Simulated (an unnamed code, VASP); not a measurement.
# Cross-check of HfO2 between VASP and the unnamed code, part 2 of 2

One calculation is typed for both programs; each brings its own data sets. How far apart do they land? Of the first pair: The structure shown is the start of the unnamed-code relaxation below; VASP solves that cell, so the two are compared at the walk's first step.

VASP 6.6.1 and the unnamed code.

So far. Step 3 (VASP: single point, PBE, start cell, pair 1): The run ends at a pressure of -2.47 GPa, with forces up to 0.37 eV/Å. Step 7 (VASP: single point, PBE, relaxed atoms in a fixed cell …): The run ends at a pressure of -2.29 GPa, with forces up to 0.16 eV/Å.

**8. Comparison**

What differs besides the data sets and the points named for the pairs above, as far as they apply: the data sets hold 38 valence electrons in the unnamed code (on its PAW soft_1 files) and 22 in VASP. Total energies have different zeros and are not compared.

Both answers:

```
              quantity  unnamed  VASP  difference
gap on the k mesh (eV)   4.333  4.304      +0.029
```

Forces (eV/Å; atoms numbered as in POSCAR):

| atom | unnamed code x, y, z | VASP x, y, z |
| --- | --- | --- |
| Hf1 | 0.000, 0.000, 0.000 | 0.000, 0.000, 0.000 |
| O2 | 0.000, 0.000, 0.001 | 0.000, 0.000, -0.161 |
| O3 | 0.000, 0.000, -0.001 | 0.000, 0.000, 0.161 |

The forces differ by 76 meV/Å r.m.s., where the r.m.s. force is 0.000 eV/Å in the unnamed code and 0.076 eV/Å in VASP: the atoms lie near their places of rest in the unnamed code, so a percentage would say little (all taken over all components). A gap on the mesh is an upper bound, since the band edges may lie between its points; neither run holds spin-orbit coupling, which can move the band edges of a compound of Hf. Where the cell holds vacuum, a pressure given here is an average over it and none of the material.

**9. The unnamed code: relaxation, PBE**

This run makes the geometry at which the two programs are then compared.

The structure compared here is the end of the unnamed-code relaxation.

The input, input.yaml:

```yaml
crystal:
  lattice:
    - [3.2523832784, 0.0, 0.0]
    - [-1.6261916392, 2.8448130074, 0.0]
    - [0.0, 0.0, 28.308]
  atoms:
    - { symbol: Hf, position: [0.0, 0.0, 0.3532570298] }
    - { symbol: O, position: [0.3333333333, 0.6666666667, 0.3875245385] }
    - { symbol: O, position: [0.6666666667, 0.3333333333, 0.3189895211] }
  periodic: [true, true, false]
kpoints:
  mp_grid: { grid: [9, 9, 1] }
hamiltonian:
  xc: pbe
  pseudopotentials: { kind: paw, paw: { folder: soft_1 } }
scf:
  occupations: { method: fixed }
output:
  forces: true
  stress: true
  eigenvalues: true
relax:
  adjacent_minimum: "off"
  f_tol: 0.001
  max_steps: 60
```

Started as:

```sh
$ dft run input.yaml --threads 4 --pin off --max-ram 16384MiB --backend cpu --events-out ev --progress --plain --runs-dir out
```

Numbers of over 12 decimals in the logs are rounded to 6 here.

What it wrote:

```text
[...]
Crystal: 3 atoms, lattice volume = 261.918 Å³
Basis set: ecut = 420 eV, 5219 PW (Γ), exchange–correlation on 48×48×384 points (8 copies of the dense FFT grid, shifted against one another)
Bands: 23, of which v1, the nominal top of the filled ones, is band 19 counted from 1 (18 counted from 0)
Symmetry: 4 space group operations
[...]
--- Relaxed structure (4 steps of the walk, 4 accepted, 0 SCFs on fresh bases) ---
  F+E_penalty+E_count = -16861.83754079 eV   max|allowed force component| = 8.566e-4 eV/Å
  cell:  # Å, volume = 261.9176 Å³
    - [3.2523832784, 0.0, 0.0]
    - [-1.6261916392, 2.8448130074, 0.0]
    - [0.0, 0.0, 28.308]
  atoms:
    - { symbol: Hf, position: [0, 0, 0.353257] }
    - { symbol: O, position: [0.332921, 0.665841, 0.387258] }
    - { symbol: O, position: [0.667079, 0.334159, 0.319256] }
[key lines of the parts left out:]
SCF converged after 4 iterations
Free energy (F): -16861.837541 eV
Fermi energy:    -7.800599 eV
P = ½ c Tr σ = -0.9668 N/m
```

Elapsed: 12 s, on 4 threads of Arm Neoverse V1, shared host; peak memory 0.6 GiB.

**10. VASP: single point, PBE, relaxed atoms in a fixed cell, pair 3**

The same cell, functional and mesh now go to VASP, with its own data sets.

The input, INCAR:

```
SYSTEM = HfO2
PREC = Accurate
ENCUT = 520
EDIFF = 1E-06
NELM = 120
ISMEAR = 0
SIGMA = 0.01
LREAL = .FALSE.
ALGO = Normal
GGA = PE
NBANDS = 17
LASPH = .TRUE.
LORBIT = 11
LWAVE = .FALSE.
LCHARG = .FALSE.
ISIF = 2
LDIPOL = .TRUE.
IDIPOL = 3
DIPOL = 0.5 0.5 0.353
LVHAR = .TRUE.
GGA_COMPAT = .FALSE.
EFERMI = MIDGAP
NELMDL = -8
KPAR = 2
```

The input, POSCAR:

```
HfO2
1.0
    3.2523832784      0.0000000000      0.0000000000
   -1.6261916392      2.8448130074      0.0000000000
    0.0000000000      0.0000000000     28.3080000000
Hf O
1 2
Direct
    0.0000000000      0.0000000000      0.3532570298
    0.3329206702      0.6658413403      0.3872580199
    0.6670793298      0.3341586597      0.3192560397
```

The input, KPOINTS:

```
Automatic mesh
0
Gamma
9 9 1
0 0 0
```

Potentials, in the order of the species: Hf_pv and O (PBE family, release 64).

Started as:

```sh
$ mpirun -np 2 vasp_std
```

What it wrote:

```text
[... set-up lines as in an earlier step ...]
 entering main loop
       N       E                     dE             d eps       ncg     rms          rms(c)
DAV:   1     0.149517819231E+03    0.14952E+03   -0.99715E+03  1058   0.943E+02
DAV:   2    -0.126876540089E+02   -0.16221E+03   -0.15436E+03  1191   0.212E+02
DAV:   3    -0.350758533653E+02   -0.22388E+02   -0.22322E+02  1013   0.846E+01
DAV:   4    -0.354669478235E+02   -0.39109E+00   -0.39017E+00  1257   0.125E+01
[...]
DAV:  24    -0.298258125060E+02   -0.17191E-05   -0.50614E-08  1057   0.831E-04    0.494E-04
DAV:  25    -0.298258141735E+02   -0.16675E-05   -0.89906E-09   898   0.435E-04    0.168E-04
DAV:  26    -0.298258145850E+02   -0.41152E-06   -0.26205E-09   853   0.229E-04
   1 F= -.29825815E+02 E0= -.29825815E+02  d E =0.000000E+00
```

Parts of OUTCAR (step 10):

```text
  Total       -0.9841883     -1.7078522     -0.4328946      0.0000000      0.0087360      0.0000000
  in kB       -6.0203832    -10.4471114     -2.6480619      0.0000000      0.0534388      0.0000000
  external PRESSURE =      -6.3718522 kB  Pullay stress =       0.0000000 kB

 POSITION                                       TOTAL-FORCE (eV/Angst)
 -----------------------------------------------------------------------------------
      0.00000      0.00000     10.00000         0.000000      0.000000     -0.000000
      0.00000      1.89419     10.96250         0.000000      0.004703     -0.200668
      1.62619      0.95062      9.03750         0.000000     -0.004703      0.200668
 -----------------------------------------------------------------------------------
    total drift:                                0.000000     -0.000003      0.000031

  FREE ENERGIE OF THE ION-ELECTRON SYSTEM (eV)
  ---------------------------------------------------
  free  energy   TOTEN  =       -29.8258145850 eV

  energy  without entropy=      -29.8258145850  energy(sigma->0) =      -29.82581459

[... 3 further parts left out ...]
[key lines of the parts left out:]
E-fermi :  -4.0198
```

The run ends at a pressure of -0.64 GPa, with forces up to 0.20 eV/Å.

**11. Comparison**

What differs besides the data sets and the points named for the pairs above, as far as they apply: the data sets hold 38 valence electrons in the unnamed code (on its PAW soft_1 files) and 22 in VASP. Total energies have different zeros and are not compared.

The two programs side by side:

```
              quantity  unnamed  VASP  difference
gap on the k mesh (eV)   4.863  4.863      -0.001
```

Forces (eV/Å; atoms numbered as in POSCAR):

```
atom       unnamed x, y, z          VASP x, y, z
 Hf1   0.000, 0.000, 0.000   0.000, 0.000, 0.000
  O2   0.000, 0.001, 0.000  0.000, 0.005, -0.201
  O3  0.000, -0.001, 0.000  0.000, -0.005, 0.201
```

The forces differ by 95 meV/Å r.m.s., where the r.m.s. force is 0.000 eV/Å in the unnamed code and 0.095 eV/Å in VASP: the atoms lie near their places of rest in the unnamed code, so a percentage would say little (all taken over all components). A gap on the mesh is an upper bound, since the band edges may lie between its points; neither run holds spin-orbit coupling, which can move the band edges of a compound of Hf. Where the cell holds vacuum, a pressure given here is an average over it and none of the material.

**12. Results**

* r.m.s. force difference (single point, PBE, start cell, pair 1): 76 meV/Å
* r.m.s. force difference (single point, PBE, relaxed atoms in a fixed cell, pair 2): 76 meV/Å
* r.m.s. force difference (single point, PBE, relaxed atoms in a fixed cell, pair 3): 95 meV/Å

**Reading.** The r.m.s. force difference is 95 meV/Å (single point, PBE, relaxed atoms in a fixed cell, pair 3), beyond the 12 meV/Å picked in this series as the mark of a large difference. The data sets hold unlike numbers of valence electrons (38 in the unnamed code and 22 in VASP), so part of the differences may come from the potentials. Single point, PBE, start cell, pair 1, VASP with the data sets Hf_sv and O: r.m.s. force difference goes from 76 to 54 meV/Å. What causes the difference of the single point, PBE, relaxed atoms in a fixed cell, pair 2 pair stays open here. What causes the difference of the single point, PBE, relaxed atoms in a fixed cell, pair 3 pair stays open here. 13 further pairs of this series are not shown here. Such differences can come from data sets, numerical settings and the points named under the comparisons, not from the functional's error against experiment.

[Lines on the potential files, build, host, timing and source positions are cut from VASP's logs without a mark.]

[Logs are printed without paths, hosts, clocks, repeated set-up lines and the standing remarks that a program may print on its own settings, such as how far it seeks lower states.]

[Hosts, paths, dates, database ids (printed as entryN), source tags and the programs' standing remarks are cut or masked in the printed files.]

[VASP runs that did not converge can be left out without a line of their own.]
